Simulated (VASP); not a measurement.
# PrTl2In (a cell with a defect) in VASP: single point with PBE

Aim: the single point of PrTl2In (a cell with a defect) with PBE.

Everything below comes from runs of VASP 6.6.1. Logs are shortened: lines on timing, memory, paths and dates and some standing lists are left out, and cuts for length are marked.

**1. Starting point**

The cell holds a defect, 4 atoms: a = 5.458 Å, b = 5.373 Å, c = 5.232 Å, α = 58.01°, β = 60.05°, γ = 59.39°.

The cell was built by a generator and needn't be a form met in nature.

**2. Single point, PBE, collinear spin, typed start**

The input, INCAR:

```
  PREC = Accurate
  ENCUT = 520
  EDIFF = 1E-6
  ISMEAR = -1
  SIGMA = 0.1
  LREAL = False
  LASPH = True
  NELM = 150
  ALGO = Fast
  ISIF = 2
  LWAVE = False
  LCHARG = True
  ISPIN = 2
  MAGMOM = 0 0 2 0
  LORBIT = 11
  LMAXMIX = 6
  GGA = PE
  LELF = True
  LVHAR = True
  ISYM = 0
  NBANDS = 38
```

The input, KPOINTS:

```
Automatic mesh
0
Gamma
  4 4 4
  0.5 0.5 0
```

The input, POSCAR:

```
PrTl2In
1.0
   -0.0394010000      3.8137670000      3.9042850000
    3.7971530000      0.0636290000      3.8012550000
    3.7416760000      3.6552600000      0.1191060000
Tl Pr In
2 1 1
Direct
    0.9985030000      0.0093230000      0.9883490000
    0.2328540000      0.2618050000      0.2523910000
    0.5607870000      0.4925190000      0.4358420000
    0.7417120000      0.7422470000      0.7413920000
```

Potentials or basis: VASP PAW PBE potentials, release 64 (Tl_d, Pr, In_d).

The run is started by

```console
cat potpaw_PBE.64/Tl_d/POTCAR potpaw_PBE.64/Pr/POTCAR potpaw_PBE.64/In_d/POTCAR > POTCAR
mpirun -np 1 vasp_std > vasp.out
```

OUTCAR:

```text
PREC = Accurate
   ENCUT = 520
   EDIFF = 1E-6
   ISMEAR = -1
   LREAL = False
   LASPH = True
   NELM = 150
   ISIF = 2
   ISPIN = 2
   LORBIT = 11
   GGA = PE
   ISYM = 0

 ion  position               nearest neighbor table
   1  0.999  0.009  0.988-   2 3.10   4 3.15   4 3.18   2 3.21   2 3.30   4 3.31   4 3.39   2 3.41
                             3 3.53   3 3.63   3 3.67   3 3.77
   2  0.233  0.262  0.252-   3 3.00   1 3.10   1 3.21   3 3.30   1 3.30   3 3.34   1 3.41   3 3.46
                             4 3.67   4 3.70   4 3.71   4 3.76   4 3.84   4 3.91
   3  0.561  0.493  0.436-   4 2.93   2 3.00   4 3.24   4 3.25   2 3.30   2 3.34   2 3.46   1 3.53
                             1 3.63   4 3.66   1 3.67   1 3.77
   4  0.742  0.742  0.741-   3 2.93   1 3.15   1 3.18   3 3.24   3 3.25   1 3.31   1 3.39   3 3.66
                             2 3.67   2 3.70   2 3.71   2 3.76   2 3.84   2 3.91

IMPORTANT INFORMATION: All symmetrisations will be switched off!
NOSYMM: (Re-)initialisation of all symmetry stuff for point group C_1.

----------------------------------------------------------------------------------------

                                     Primitive cell

  volume of cell :     106.3261

  direct lattice vectors                    reciprocal lattice vectors
    -0.039401000  3.813767000  3.904285000    -0.130607599  0.129514774  0.128298718
     3.797153000  0.063629000  3.801255000     0.129948660 -0.137438148  0.135563152
     3.741676000  3.655260000  0.119106000     0.134009195  0.140839744 -0.136222092

  length of vectors
     5.458004446  5.373263359  5.232136389     0.224260970  0.232708545  0.237383142

  position of ions in fractional coordinates (direct lattice)
     0.998503000  0.009323000  0.988349000
     0.232854000  0.261805000  0.252391000
     0.560787000  0.492519000  0.435842000
     0.741712000  0.742247000  0.741392000

  ion indices of the primitive-cell ions
   primitive index   ion index
                 1           1
                 2           2
                 3           3
                 4           4

----------------------------------------------------------------------------------------

 KPOINTS: Automatic mesh

Automatic generation of k-mesh.
 Grid dimensions read from file:
 generate k-points for:    4    4    4

 Generating k-lattice:

  Cartesian coordinates                     Fractional coordinates (reciprocal lattice)
    -0.032651900  0.032378693  0.032074679     0.250000000  0.000000000 -0.000000000
     0.032487165 -0.034359537  0.033890788    -0.000000000  0.250000000 -0.000000000
     0.033502299  0.035209936 -0.034055523     0.000000000  0.000000000  0.250000000

[... 90 lines left out ...]
  volume of cell :      106.33
 maximum number of plane-waves:      2877
 NGX is ok and might be reduce to    42
   NGX = 21   NGY = 19   NGZ = 19

 number of electron      52.0000002 magnetization       2.4332615

 Free energy of the ion-electron system (eV)
  ---------------------------------------------------
  ext. energy  EPLUGINS =         0.00000000
  ---------------------------------------------------
  free energy    TOTEN  =       -13.07140367 eV

  energy without entropy =      -12.89732165  energy(sigma->0) =      -12.98436266

 E-fermi :   7.9046     XC(G=0): -10.6092

 val. band max:        7.9023827605   @ k =  -0.1250  -0.1250   0.2500
 cond. band min:       7.9153810786   @ k =   0.3750   0.3750  -0.0000
 fundamental gap:      0.0129983181
 Fermi energy:         7.9046065878

 spin component 1

 k-point     1 :       0.1250    0.1250    0.0000
  band No.  band energies     occupation
      1     -28.2723      1.00000
      2     -10.5384      1.00000
      3     -10.5034      1.00000
      4     -10.4542      1.00000
      5      -6.7408      1.00000
      6      -6.7311      1.00000
[... 973 lines left out ...]
     37      10.6600      0.00000
     38      12.0676      0.00000

 [... further k-points ...]

 spin component 2

 k-point     1 :       0.1250    0.1250    0.0000
  band No.  band energies     occupation
      1     -27.2177      1.00000
      2      -9.7836      1.00000
      3      -9.7394      1.00000
      4      -9.6798      1.00000
      5      -6.7359      1.00000
      6      -6.7223      1.00000
[... 973 lines left out ...]
     37      10.9972      0.00000
     38      12.3431      0.00000

 [... further k-points ...]

------------------------ aborting loop because EDIFF is reached ----------------------------------------

  FORCE on cell =-STRESS in cart. coord.  units (eV):
  Direction    XX          YY          ZZ          XY          YZ          ZX
  --------------------------------------------------------------------------------------
  -------------------------------------------------------------------------------------
  Total        3.8555143      4.3074431      4.0312291      0.5468896     -0.9940983     -1.0744423
  in kB       58.0969069     64.9068069     60.7446703      8.2408184    -14.9795940    -16.1902591
  external PRESSURE =      61.2494614 kB  Pullay stress =       0.0000000 kB

 VOLUME and BASIS-vectors are now :
 -----------------------------------------------------------------------------
  energy-cutoff  :      520.00
  volume of cell :      106.33
      direct lattice vectors                 reciprocal lattice vectors
    -0.039401000  3.813767000  3.904285000    -0.130607599  0.129514774  0.128298718
     3.797153000  0.063629000  3.801255000     0.129948660 -0.137438148  0.135563152
     3.741676000  3.655260000  0.119106000     0.134009195  0.140839744 -0.136222092

 POSITION                                       TOTAL-FORCE (eV/Angst)
 -----------------------------------------------------------------------------------
      3.69414      7.42132      4.05160        -0.025630      0.075428     -0.206433
      1.92930      1.82726      1.93438        -0.860374      0.352370      0.644241
      3.47885      3.76317      4.11357         1.424662     -0.000002     -1.200451
      5.56325      5.58593      5.80563        -0.538658     -0.427795      0.762642
 -----------------------------------------------------------------------------------
    total drift:                               -0.000841      0.000212      0.001117

  FREE ENERGIE OF THE ION-ELECTRON SYSTEM (eV)
  ---------------------------------------------------
  free  energy   TOTEN  =       -13.0714036750 eV

  energy  without entropy=      -12.8973216495  energy(sigma->0) =      -12.98436266

 total charge

# of ion       s       p       d       f       tot
--------------------------------------------------
    1        1.097   0.547   9.634   0.000  11.278
    2        1.153   0.570   9.620   0.000  11.343
    3        1.967   5.331   0.519   2.288  10.104
    4        1.013   0.634   9.835   0.000  11.482
--------------------------------------------------
tot          5.231   7.081  29.608   2.288  44.207

 magnetization (x)

# of ion       s       p       d       f       tot
--------------------------------------------------
    1       -0.000  -0.010   0.002   0.000  -0.009
    2       -0.009   0.013   0.002   0.000   0.006
    3       -0.016  -0.043   0.049   2.182   2.172
    4       -0.011   0.017   0.002   0.000   0.009
--------------------------------------------------
tot         -0.036  -0.023   0.055   2.182   2.178
```

OSZICAR:

```text
N       E                     dE             d eps       ncg     rms          rms(c)
DAV:   1     0.501488502794E+03    0.50149E+03   -0.23104E+04  5960   0.238E+03
DAV:   2     0.530068419511E+02   -0.44848E+03   -0.41280E+03  5708   0.450E+02
DAV:   3    -0.983127034344E+01   -0.62838E+02   -0.60203E+02  7364   0.183E+02
[... 12 lines left out ...]
RMM:  59    -0.130713977147E+02   -0.17290E-05   -0.18782E-05  4658   0.257E-02    0.116E-03
RMM:  60    -0.130713990774E+02   -0.13627E-05   -0.15169E-05  4553   0.248E-02    0.963E-04
RMM:  61    -0.130714006323E+02   -0.15550E-05   -0.18332E-05  4525   0.246E-02    0.116E-03
RMM:  62    -0.130714018250E+02   -0.11927E-05   -0.12386E-05  4385   0.237E-02    0.670E-04
RMM:  63    -0.130714029512E+02   -0.11262E-05   -0.12691E-05  4231   0.225E-02    0.541E-04
RMM:  64    -0.130714036750E+02   -0.72376E-06   -0.90319E-06  4138   0.217E-02
   1 F= -.13071404E+02 E0= -.12984363E+02  d E =-.174082E+00  mag=     2.4333
```

Run time: 28 min. Hardware: 1 thread of Intel Xeon Platinum 8259CL at 2.50GHz (Skylake/Cascade Lake), shared host; peak memory 0.45 GiB.

Results:

* Free energy: -13.0714 eV
* Pressure: 6.1 GPa
* Largest force: 1.863 eV/Å
* Band gap on the k mesh: none (metal or under the smearing width)
* Net moment: 2.43 μB per cell
* Site moments: Tl -0.01, +0.01; Pr +2.17; In +0.01 μB
* Valence electrons inside the program's atomic spheres: Tl 11.28, 11.34; Pr 10.10; In 11.48

Forces in eV/Å, atoms in the order of the input:
```
Tl  -0.026  0.075 -0.206
Tl  -0.860  0.352  0.644
Pr   1.425  0.000 -1.200
In  -0.539 -0.428  0.763
```

Levels at points of the mesh, in eV from the Fermi level:
Spin up:
```
           k point  band 26  band 27  band 28  band 29  band 30  band 31
(0.12, 0.12, 0.00)    -0.36    -0.30    -0.08     0.33     0.41     0.59
```
Spin down:
| k point | band 22 | band 23 | band 24 | band 25 | band 26 | band 27 | band 28 | band 29 |
| --- | --- | --- | --- | --- | --- | --- | --- | --- |
| (0.12, 0.12, 0.00) | -2.86 | -1.84 | -1.73 | -0.66 | 0.18 | 0.53 | 0.83 | 1.57 |

Caveat: the k mesh is coarse (spacing up to 0.37 Å⁻¹), so the values aren't converged; the magnetic or orbital state may not be the lowest; without U or exact exchange the f levels are misplaced, which can close gaps and shift moments and volumes.
